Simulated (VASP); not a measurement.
A convergence study with VASP on TiO₂ (rutile): one setting is varied, all else stays as given below, so the limit is that of these other settings. The cell's lengths are 1 % over those of the tabulated start and one atom is moved, so it is off equilibrium.

```
TiO2
1.0
    4.63590     0.00000     0.00000
    0.00000     4.63590     0.00000
    0.00000     0.00000     2.98960
Ti O
2 4
Direct
  0.00000   0.00000   0.00000
  0.50000   0.50000   0.50000
  0.30500   0.30500   0.00000
  0.80500   0.19500   0.50000
  0.19500   0.80500   0.50000
  0.70807   0.69500   0.00000
```

All values below come from PBEsol GGA, VASP's PBE PAW potentials (set 64) (plane waves; VASP). The tightest run used: 1000 eV cut-off, 6×6×8 Γ-centred mesh, Gaussian smearing of 0.050 eV, potentials Ti_sv O.

Gaps are read on the run's mesh, which can miss a band edge.

```
setting      E (eV/atom)  pressure (GPa)  largest force (eV/Å)  gap on the mesh (eV)  plane waves
-----------  -----------  --------------  --------------------  --------------------  -----------
ENCUT = 250      -9.5784         -110.55                 0.801                 1.685          592
ENCUT = 300      -9.4281          -55.81                 0.825                 1.656          784
ENCUT = 350      -9.3620          -27.47                 0.800                 1.678          976
ENCUT = 400      -9.3452          -14.82                 0.770                 1.678         1188
ENCUT = 450      -9.3388           -9.78                 0.770                 1.673         1432
```

Q: These are the cheaper rows. Estimate the results at ENCUT = 1000, and how far the last row shown lies from them.

A: 
```csv
quantity,tightest run,last row shown is off by
E (eV/atom),-9.3406,0.0019
pressure (GPa),-8.01,-1.78
largest force (eV/Å),0.771,-0.001
gap on the mesh (eV),1.673,-0.001
```

The compound is TiO2 in the rutile structure. The cell was not relaxed at this level, atoms are displaced from their ideal sites.
